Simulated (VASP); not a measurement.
# LiSiP under several levels and settings

Several runs on LiSiP, each with its own level, job or cell. The steps: relaxation of the start cell, second relaxation, reference run and self-consistent run (r2SCAN + D4, through ASE). The cell is generated by rule, not measured, and may not be a known phase.

Calculated with VASP 6.6.1; PBE; plane waves and PAW (Li_sv, Si, P), in the first sound run; inputs show where later runs differ.

## 1. Starting point

Before any relaxation, the start is as follows. Symmetry: Cmmm, No. 65, orthorhombic system. Conventional cell: a = 4.058 Å, b = 4.320 Å, c = 5.445 Å, α = 90.00°, β = 90.00°, γ = 90.00°. Li has 2 Si at 2.72 Å and 4 Li at 2.96 Å nearest. Nearest to Si lie 4 P at 2.03 to 2.16 Å and 2 Li at 2.72 Å. Nearest to P lie 4 Si at 2.03 to 2.16 Å. Farther neighbours are not listed.

Coordinates:

```xyz
3
Lattice="2.0288 -2.1599 0.0000 2.0288 2.1599 0.0000 0.0000 0.0000 5.4450" Properties=species:S:1:pos:R:3 pbc="T T T"
Li    2.0288    0.0000    2.7225
Si    2.0288    0.0000    0.0000
P     0.0000    0.0000    0.0000
```

## 2. Relaxation of the start cell

The start need not lie at this functional's minimum. ISIF = 3 frees volume, shape and positions, and EDIFFG sets the threshold on forces and stress at which the search stops. PBE, the usual starting point, adds the gradient of the density.

INCAR

```
SYSTEM = LiSiP
PREC = Accurate
ENCUT = 650
EDIFF = 1E-06
NELM = 100
ISMEAR = -1
SIGMA = 0.05
LREAL = .FALSE.
ALGO = Normal
GGA = PE
LORBIT = 11
LWAVE = .FALSE.
LCHARG = .FALSE.
IBRION = 2
NSW = 60
ISIF = 3
EDIFFG = -0.01
```

POSCAR

```
LiSiP
1.0
    2.0288322600     -2.1599019800      0.0000000000
    2.0288322600      2.1599019800      0.0000000000
    0.0000000000      0.0000000000      5.4450453500
Li Si P
1 1 1
Direct
    0.5000000000      0.5000000000      0.5000000000
    0.5000000000      0.5000000000      0.0000000000
    0.0000000000      0.0000000000      0.0000000000
```

KPOINTS

```
Automatic mesh
0
Gamma
8 8 4
0 0 0
```

Potentials, in the order of the species: Li_sv, Si and P (PBE family, release 64).

Started as:

```bash
> mpirun -np 1 vasp_std
```

Log:

```text
[banner, memory and clock lines left out]
running    1 mpi-ranks, on    1 nodes
 distrk:  each k-point on    1 cores,    1 groups
 distr:  one band on    1 cores,    1 groups

 POSCAR found type information on POSCAR LiSiP
 POSCAR found :  3 types and       3 ions
 LDA part: xc-table for (Slater+PW92), standard interpolation
 POSCAR, INCAR and KPOINTS ok, starting setup
 FFT: planning ... GRIDC
 FFT: planning ... GRID_SOFT
 FFT: planning ... GRID
 WAVECAR not read
 entering main loop
       N       E                     dE             d eps       ncg     rms          rms(c)
DAV:   1     0.411660568480E+02    0.41166E+02   -0.61625E+03  1260   0.128E+03
DAV:   2    -0.736609750541E+01   -0.48532E+02   -0.46310E+02  1662   0.189E+02
DAV:   3    -0.110085524349E+02   -0.36425E+01   -0.35865E+01  2040   0.443E+01
DAV:   4    -0.112247706004E+02   -0.21622E+00   -0.21486E+00  1804   0.858E+00
DAV:   5    -0.112298824978E+02   -0.51119E-02   -0.51095E-02  1770   0.141E+00    0.915E+00
DAV:   6    -0.104985754628E+02    0.73131E+00   -0.14249E+00  1384   0.493E+00    0.544E+00
DAV:   7    -0.104593121348E+02    0.39263E-01   -0.25119E-01  1788   0.245E+00    0.230E+00
DAV:   8    -0.104557496890E+02    0.35624E-02   -0.25909E-02  1462   0.917E-01    0.264E-01
DAV:   9    -0.104555474464E+02    0.20224E-03   -0.99214E-04  1424   0.210E-01    0.145E-01
DAV:  10    -0.104555544111E+02   -0.69648E-05   -0.16669E-04  1760   0.800E-02    0.573E-02
DAV:  11    -0.104555502034E+02    0.42077E-05   -0.23797E-05  1464   0.287E-02    0.602E-03
DAV:  12    -0.104555494426E+02    0.76086E-06   -0.13066E-06  1044   0.816E-03
   1 F= -.10455549E+02 E0= -.10449409E+02  d E =-.104555E+02
 curvature:   0.00 expect dE= 0.000E+00 dE for cont linesearch  0.000E+00
 trial: gam= 0.00000 g(F)=  0.203E-61 g(S)=  0.809E+01 ort = 0.000E+00 (trialstep = 0.100E+01)
 search vector abs. value=  0.809E+01
 bond charge predicted
       N       E                     dE             d eps       ncg     rms          rms(c)
DAV:   1    -0.136296062548E+02   -0.31741E+01   -0.12257E+02  1368   0.822E+01    0.107E+01
DAV:   2    -0.128788188227E+02    0.75079E+00   -0.12342E+01  2144   0.245E+01    0.819E+00
DAV:   3    -0.118323255763E+02    0.10465E+01   -0.22691E+00  1402   0.100E+01    0.116E+00
DAV:   4    -0.118307246736E+02    0.16009E-02   -0.27982E-01  1890   0.351E+00    0.639E-01
DAV:   5    -0.118308698505E+02   -0.14518E-03   -0.13090E-02  1770   0.864E-01    0.320E-01
DAV:   6    -0.118311735906E+02   -0.30374E-03   -0.24594E-03  1674   0.322E-01    0.127E-01
DAV:   7    -0.118312310604E+02   -0.57470E-04   -0.25935E-04  1496   0.100E-01    0.575E-02
DAV:   8    -0.118312753262E+02   -0.44266E-04   -0.80229E-05  1386   0.618E-02    0.128E-02
DAV:   9    -0.118312822436E+02   -0.69175E-05   -0.10279E-05  1608   0.229E-02    0.110E-02
DAV:  10    -0.118312835564E+02   -0.13128E-05   -0.46276E-06  1424   0.132E-02    0.231E-03
DAV:  11    -0.118312834075E+02    0.14887E-06   -0.15684E-07   768   0.350E-03
   2 F= -.11831283E+02 E0= -.11822015E+02  d E =-.137573E+01
[... from here on, the cycles between the ionic steps are left out ...]
   3 F= -.12208784E+02 E0= -.12203008E+02  d E =-.175323E+01
   4 F= -.12211598E+02 E0= -.12205742E+02  d E =-.175605E+01
   5 F= -.12211779E+02 E0= -.12205939E+02  d E =-.175623E+01
   6 F= -.12268200E+02 E0= -.12262453E+02  d E =-.564209E-01
   7 F= -.12294872E+02 E0= -.12288963E+02  d E =-.830935E-01
   8 F= -.12297019E+02 E0= -.12291371E+02  d E =-.852401E-01
   9 F= -.12297080E+02 E0= -.12291375E+02  d E =-.853008E-01
  10 F= -.12297168E+02 E0= -.12291503E+02  d E =-.884324E-04
 trial-energy change:   -0.000088  1 .order   -0.000085   -0.000262    0.000093
 step:   0.8487(harm=  0.8487)  dis= 0.00000  next Energy=   -12.297176 (dE=-0.969E-04)
 bond charge predicted
       N       E                     dE             d eps       ncg     rms          rms(c)
DAV:   1    -0.122971865724E+02   -0.18838E-04   -0.43380E-04  1434   0.172E-01    0.234E-02
DAV:   2    -0.122971835231E+02    0.30493E-05   -0.36806E-05  1860   0.449E-02    0.172E-02
DAV:   3    -0.122971795014E+02    0.40217E-05   -0.53165E-06  1360   0.156E-02    0.287E-03
DAV:   4    -0.122971793873E+02    0.11409E-06   -0.69506E-07   782   0.661E-03
  11 F= -.12297179E+02 E0= -.12291503E+02  d E =-.998589E-04
 curvature:  -0.43 expect dE=-0.130E-05 dE for cont linesearch -0.102E-07
 trial: gam= 0.01638 g(F)=  0.357E-63 g(S)=  0.305E-05 ort =-0.234E-05 (trialstep = 0.109E+01)
 search vector abs. value=  0.304E-05
 reached required accuracy - stopping structural energy minimisation
```

Run time: 2.2 min. Hardware: 1 MPI rank of Intel Xeon 6975P-C (Granite Rapids), shared host; peak memory 0.21 GiB.

Lines that name or quote the potential files are left out of all logs, and their timing lines are given in words.

From OUTCAR (step 2):

```text
ion  position               nearest neighbor table
   1  0.500  0.500  0.500-   2 2.72   2 2.72
   2  0.500  0.500  0.000-   3 2.03   3 2.03   3 2.16   3 2.16   1 2.72   1 2.72
   3  0.000  0.000  0.000-   2 2.03   2 2.03   2 2.16   2 2.16

  LATTYP: Found a base centered orthorhombic cell.
 ALAT       =     4.0576645200
 B/A-ratio  =     1.0646035272
 C/A-ratio  =     1.3419161005

 Subroutine GETGRP returns: Found  8 space group operations
 (whereof  8 operations were pure point group operations)

The static configuration has the point symmetry D_2h.

 Found     63 irreducible k-points:

   k-points           NKPTS =     63   k-points in BZ     NKDIM =     63   number of bands    NBANDS=     10

   dimension x,y,z NGX =    28 NGY =   28 NGZ =   48
   dimension x,y,z NGXF=    56 NGYF=   56 NGZF=   96

   ENCUT  =  650.0 eV  47.77 Ry    6.91 a.u.   6.16  6.16 11.32*2*pi/ulx,y,z

   NELECT =      12.0000    total number of electrons

 k-points in reciprocal lattice and weights: Automatic mesh
   0.00000000  0.00000000  0.00000000       0.004
   0.12500000  0.00000000  0.00000000       0.016
   0.25000000  0.00000000  0.00000000       0.016
   0.37500000  0.00000000  0.00000000       0.016
   0.50000000  0.00000000  0.00000000       0.008
   0.12500000  0.12500000  0.00000000       0.008
   0.25000000  0.12500000  0.00000000       0.016
   0.37500000  0.12500000  0.00000000       0.016
   0.50000000  0.12500000  0.00000000       0.016
[...]
-0.37500000  0.37500000  0.50000000       0.008
   0.50000000  0.50000000  0.50000000       0.004

 average (electrostatic) potential at core
       1 -61.5524       2 -84.9321       3 -84.3134

 E-fermi :   4.6360

 k-point     1 :       0.0000    0.0000    0.0000
  band No.  band energies     occupation
    ...
      2      -8.8304      2.00000
      3       0.0093      2.00000
      4       1.9814      2.00000
      5       2.0804      2.00000
      6       3.0533      2.00000
      7       4.7893      0.08918
      8       7.2277      0.00000
      9       8.2181      0.00000
     10      12.8690      0.00000

 k-point     2 :       0.1250    0.0000    0.0000
  band No.  band energies     occupation
    ...
      2      -8.6476      2.00000
      3       0.1905      2.00000
      4       0.2677      2.00000
      5       2.1977      2.00000
      6       4.0791      1.99997
      7       5.1311      0.00010
      8       7.5438      0.00000
      9       8.2512      0.00000
     10      10.9148      0.00000

 k-point     3 :       0.2500    0.0000    0.0000
  band No.  band energies     occupation
      1     -42.4604      2.00000
      2      -8.1094      2.00000
      3      -1.8972      2.00000
      4       0.7313      2.00000
      5       2.6852      2.00000
      6       4.8151      0.05412
      7       5.8529      0.00000
      8       6.0294      0.00000
      9       8.7085      0.00000
     10       9.7652      0.00000

  Total       -0.0057878      0.0082759     -0.0093727     -0.0000000      0.0000000      0.0000000
  in kB       -0.1614971      0.2309238     -0.2615282     -0.0000000      0.0000000      0.0000000
  external PRESSURE =      -0.0640339 kB  Pullay stress =       0.0000000 kB

  energy-cutoff  :      650.00
  volume of cell :       57.42
      direct lattice vectors                 reciprocal lattice vectors
     2.403685529 -2.389548593  0.000000000     0.208013899 -0.209244542  0.000000000
     2.403685529  2.389548593  0.000000000     0.208013899  0.209244542  0.000000000
     0.000000000  0.000000000  4.998416340     0.000000000  0.000000000  0.200063366

 POSITION                                       TOTAL-FORCE (eV/Angst)
 -----------------------------------------------------------------------------------
      2.40369      0.00000      2.49921         0.000000     -0.000000      0.000000
      2.40369      0.00000      0.00000         0.000000      0.000000      0.000000
      0.00000      0.00000      0.00000         0.000000     -0.000000      0.000000
 -----------------------------------------------------------------------------------
    total drift:                                0.000000      0.000000     -0.000000

  FREE ENERGIE OF THE ION-ELECTRON SYSTEM (eV)
  ---------------------------------------------------
  free  energy   TOTEN  =       -12.2971793873 eV

  energy  without entropy=      -12.2858275150  energy(sigma->0) =      -12.29150345

 reached required accuracy - stopping structural energy minimisation

 total charge
# of ion       s       p       d       tot
------------------------------------------
    1        2.021   0.045   0.000   2.067
    2        0.791   0.828   0.000   1.619
    3        1.057   1.397   0.000   2.453
--------------------------------------------------
tot          3.869   2.271   0.000   6.140

[... 3 further parts left out ...]
```

CONTCAR:

```
LiSiP
   1.00000000000000
     2.4036855294613999   -2.3895485926800939    0.0000000000000000
     2.4036855294613999    2.3895485926800939    0.0000000000000000
     0.0000000000000000    0.0000000000000000    4.9984163395441614
  Li              Si              P
     1     1     1
Direct
     0.5000000000000000    0.5000000000000000    0.5000000000000000
     0.5000000000000000    0.5000000000000000    0.0000000000000000
     0.0000000000000000    0.0000000000000000    0.0000000000000000
```

The k-mesh is coarse for a metal. After so large a change of volume the plane waves of the start cell no longer fit, so the final stress carries a basis-set error. The run keeps the 8 symmetry operations of its start, so it cannot find a distortion of lower symmetry.

The steps of the relaxation:

```tsv
step	energy less that of the first step (eV)	largest force (eV/Å)	pressure (GPa)	volume (Å³)
1	0.0000	0.0000	32.85	47.72
2	-1.3757	0.0000	-7.68	72.41
3	-1.7532	0.0000	-1.18	60.95
4	-1.7560	0.0000	-2.20	61.98
5	-1.7562	0.0000	-1.91	61.68
6	-1.8127	0.0000	-1.26	59.87
7	-1.8393	0.0000	-0.49	58.15
8	-1.8415	0.0000	-0.11	57.44
9	-1.8415	0.0000	-0.17	57.55
10	-1.8416	0.0000	0.05	57.37
11	-1.8416	0.0000	-0.01	57.42
```

```tsv
cell as run	before	after	change
a (Å)	2.963	3.389	+14.4 %
b (Å)	2.963	3.389	+14.4 %
c (Å)	5.445	4.998	-8.2 %
γ (°)	93.58	89.66	-4.2 %
volume (Å³/atom)	15.91	19.14	+20.3 %
```

The relaxed structure:

```xyz
3
Lattice="2.4037 -2.3895 0.0000 2.4037 2.3895 0.0000 0.0000 0.0000 4.9984" Properties=species:S:1:pos:R:3 pbc="T T T"
Li    2.4037    0.0000    2.4992
Si    2.4037    0.0000    0.0000
P     0.0000    0.0000    0.0000
```

Numbers from this step:

- electrons: 12
- bands: 10
- irreducible k-points: 63
- symmetry operations: 8
- free energy (TOTEN): -12.30 eV
- energy at zero smearing: -12.29 eV
- Fermi energy: 4.636 eV
- pressure: -0.006403 GPa
- metallic: yes
- SCF cycles over all ionic steps: 80

It ends with forces that vanish by symmetry and a pressure of -0.01 GPa.

## 3. Second relaxation

The basis stayed that of the start cell while the cell moved. A rerun from the cell reached resets it; the error of the finite cutoff stays. The mesh changes with the cell too.

INCAR is that of step 2.

POSCAR

```
LiSiP
1.0
    2.4036855295     -2.3895485927      0.0000000000
    2.4036855295      2.3895485927      0.0000000000
    0.0000000000      0.0000000000      4.9984163395
Li Si P
1 1 1
Direct
    0.5000000000      0.5000000000      0.5000000000
    0.5000000000      0.5000000000      0.0000000000
    0.0000000000      0.0000000000      0.0000000000
```

KPOINTS

```
Automatic mesh
0
Gamma
7 7 5
0 0 0
```

Started as:

```bash
> mpirun -np 1 vasp_std
```

Log:

```text
[... set-up lines as in an earlier step ...]
 entering main loop
       N       E                     dE             d eps       ncg     rms          rms(c)
DAV:   1     0.321979889703E+02    0.32198E+02   -0.58871E+03   960   0.125E+03
DAV:   2    -0.874447073184E+01   -0.40942E+02   -0.39171E+02  1286   0.174E+02
DAV:   3    -0.123533284509E+02   -0.36089E+01   -0.35908E+01  1584   0.410E+01
DAV:   4    -0.125488529654E+02   -0.19552E+00   -0.19527E+00  1438   0.892E+00
DAV:   5    -0.125545686437E+02   -0.57157E-02   -0.57129E-02  1342   0.153E+00    0.514E+00
DAV:   6    -0.123784119928E+02    0.17616E+00   -0.20696E-01  1152   0.206E+00    0.306E+00
DAV:   7    -0.123286018233E+02    0.49810E-01   -0.30189E-01  1242   0.250E+00    0.398E-01
DAV:   8    -0.123311560081E+02   -0.25542E-02   -0.41169E-02  1066   0.114E+00    0.162E-01
DAV:   9    -0.123300023818E+02    0.11536E-02   -0.83468E-03  1094   0.467E-01    0.168E-01
DAV:  10    -0.123304685605E+02   -0.46618E-03   -0.19839E-03  1116   0.252E-01    0.561E-02
DAV:  11    -0.123303972221E+02    0.71338E-04   -0.35688E-04  1110   0.120E-01    0.225E-02
DAV:  12    -0.123303865052E+02    0.10717E-04   -0.71325E-05  1446   0.438E-02    0.682E-03
DAV:  13    -0.123303880992E+02   -0.15940E-05   -0.84048E-06  1218   0.188E-02    0.526E-03
DAV:  14    -0.123303879732E+02    0.12598E-06   -0.59272E-07   632   0.570E-03
   1 F= -.12330388E+02 E0= -.12324427E+02  d E =-.123304E+02
 curvature:   0.00 expect dE= 0.000E+00 dE for cont linesearch  0.000E+00
 trial: gam= 0.00000 g(F)=  0.797E-61 g(S)=  0.189E-02 ort = 0.000E+00 (trialstep = 0.100E+01)
 search vector abs. value=  0.189E-02
 bond charge predicted
       N       E                     dE             d eps       ncg     rms          rms(c)
DAV:   1    -0.123320746994E+02   -0.16866E-02   -0.45414E-02  1056   0.179E+00    0.211E-01
DAV:   2    -0.123317440860E+02    0.33061E-03   -0.31672E-03  1422   0.440E-01    0.148E-01
DAV:   3    -0.123314394869E+02    0.30460E-03   -0.51587E-04  1146   0.150E-01    0.268E-02
DAV:   4    -0.123314388724E+02    0.61458E-06   -0.77155E-05  1462   0.596E-02    0.194E-02
DAV:   5    -0.123314377682E+02    0.11041E-05   -0.47624E-06  1266   0.151E-02    0.672E-03
DAV:   6    -0.123314376608E+02    0.10742E-06   -0.25534E-07   528   0.406E-03
   2 F= -.12331438E+02 E0= -.12325469E+02  d E =-.104969E-02
[...]
3 F= -.12331452E+02 E0= -.12325499E+02  d E =-.106449E-02
 curvature:  -0.57 expect dE=-0.210E-04 dE for cont linesearch -0.208E-09
 trial: gam= 0.01916 g(F)=  0.773E-61 g(S)=  0.371E-04 ort = 0.834E-06 (trialstep = 0.103E+01)
 search vector abs. value=  0.378E-04
 bond charge predicted
       N       E                     dE             d eps       ncg     rms          rms(c)
DAV:   1    -0.123315071694E+02   -0.54594E-04   -0.14777E-03  1032   0.332E-01    0.284E-02
DAV:   2    -0.123314911429E+02    0.16026E-04   -0.63908E-05  1118   0.630E-02    0.156E-02
DAV:   3    -0.123314841588E+02    0.69841E-05   -0.19095E-05  1144   0.258E-02    0.378E-03
DAV:   4    -0.123314838547E+02    0.30412E-06   -0.16795E-06   716   0.897E-03
   4 F= -.12331484E+02 E0= -.12325530E+02  d E =-.313905E-04
 trial-energy change:   -0.000031  1 .order   -0.000031   -0.000038   -0.000025
 step:   2.9573(harm=  2.9573)  dis= 0.00000  next Energy=   -12.331507 (dE=-0.548E-04)
 reached required accuracy - stopping structural energy minimisation
```

Elapsed: 36 s, on 1 MPI rank; peak memory 0.2 GiB.

Parts of OUTCAR (step 3):

```text
  LATTYP: Found a base centered orthorhombic cell.
 ALAT       =     4.7790971854
 B/A-ratio  =     1.0059161537
 C/A-ratio  =     1.0458913359

The static configuration has the point symmetry D_2h.

 Found     48 irreducible k-points:

   k-points           NKPTS =     48   k-points in BZ     NKDIM =     48   number of bands    NBANDS=     10

   dimension x,y,z NGX =    28 NGY =   28 NGZ =   42
   dimension x,y,z NGXF=    56 NGYF=   56 NGZF=   84

   ENCUT  =  650.0 eV  47.77 Ry    6.91 a.u.   7.05  7.05 10.39*2*pi/ulx,y,z

   NELECT =      12.0000    total number of electrons

 E-fermi :   4.4253

 k-point     1 :       0.0000    0.0000    0.0000
  band No.  band energies     occupation
    ...
      2      -8.6948      2.00000
      3       0.0210      2.00000
      4       2.0933      2.00000
      5       2.1372      2.00000
      6       2.9604      2.00000
      7       4.7095      0.00677
      8       7.3321      0.00000
      9       8.1027      0.00000
     10      12.8441      0.00000

 k-point     2 :       0.1429    0.0000    0.0000
  band No.  band energies     occupation
    ...
      2      -8.4590      2.00000
      3       0.0081      2.00000
      4       0.2554      2.00000
      5       2.3308      2.00000
      6       4.1353      1.99396
      7       5.1627      0.00000
      8       7.2680      0.00000
      9       8.6150      0.00000
     10      10.6004      0.00000

  Total       -0.0279738      0.0163057      0.0033922      0.0000000      0.0000000      0.0000000
  in kB       -0.7740772      0.4512026      0.0938681      0.0000000      0.0000000      0.0000000
  external PRESSURE =      -0.0763355 kB  Pullay stress =       0.0000000 kB

  energy-cutoff  :      650.00
  volume of cell :       57.90
      direct lattice vectors                 reciprocal lattice vectors
     2.409914471 -2.403671304  0.000000000     0.207476243 -0.208015131  0.000000000
     2.409914471  2.403671304  0.000000000     0.207476243  0.208015131  0.000000000
     0.000000000  0.000000000  4.997717418     0.000000000  0.000000000  0.200091345

 POSITION                                       TOTAL-FORCE (eV/Angst)
 -----------------------------------------------------------------------------------
      2.40991      0.00000      2.49886         0.000000      0.000000      0.000000
      2.40991      0.00000      0.00000         0.000000      0.000000      0.000000
      4.81983      0.00000      0.00000        -0.000000     -0.000000      0.000000
 -----------------------------------------------------------------------------------
    total drift:                                0.000000      0.000000     -0.000000

  FREE ENERGIE OF THE ION-ELECTRON SYSTEM (eV)
  ---------------------------------------------------
  free  energy   TOTEN  =       -12.3314838547 eV

  energy  without entropy=      -12.3195770433  energy(sigma->0) =      -12.32553045

 total charge
# of ion       s       p       d       tot
------------------------------------------
    1        2.020   0.045   0.000   2.065
    2        0.803   0.816   0.000   1.619
    3        1.058   1.391   0.000   2.449
--------------------------------------------------
tot          3.882   2.252   0.000   6.133

[... 2 parts as in an earlier step ...]

[... 7 further parts left out ...]
```

Relaxation path:

```tsv
step	energy less that of the first step (eV)	largest force (eV/Å)	pressure (GPa)	volume (Å³)
1	0.0000	0.0000	0.41	57.42
2	-0.0011	0.0000	0.05	57.83
3	-0.0011	0.0000	0.00	57.89
4	-0.0011	0.0000	-0.01	57.90
```

```tsv
conventional cell, symmetrised	before	after	change
a (Å)	4.779	4.807	+0.6 %
b (Å)	4.807	4.820	+0.3 %
c (Å)	4.998	4.998	-0.0 %
volume (Å³/atom)	19.14	19.30	+0.8 %
```

Final coordinates:

```xyz
3
Lattice="2.4099 -2.4037 0.0000 2.4099 2.4037 0.0000 0.0000 0.0000 4.9977" Properties=species:S:1:pos:R:3 pbc="T T T"
Li    2.4099    0.0000    2.4989
Si    2.4099    0.0000    0.0000
P     0.0000    0.0000    0.0000
```

This step gave:

* irreducible k-points: 48
* free energy (TOTEN): -12.33 eV
* energy at zero smearing: -12.33 eV
* Fermi energy: 4.425 eV
* pressure: -0.007634 GPa
* SCF cycles over all ionic steps: 28

It ends with forces that vanish by symmetry and a pressure of -0.01 GPa.

[end of part 1 of 2]

[Lines on the potential files, build, host, timing and source positions are cut from VASP's logs without a mark.]

[Logs are printed without paths, hosts, clocks, repeated set-up lines and the standing remarks that a program may print on its own settings, such as how far it seeks lower states.]

[Hosts, paths, dates, database ids (printed as entryN), source tags and the programs' standing remarks are cut or masked in the printed files.]

[A measured line is paired with the nearest computed mode of its activity, which favours agreement.]

[In band tables of VASP the shares of atoms and orbitals are scaled to a sum of 1 inside the atoms' spheres.]
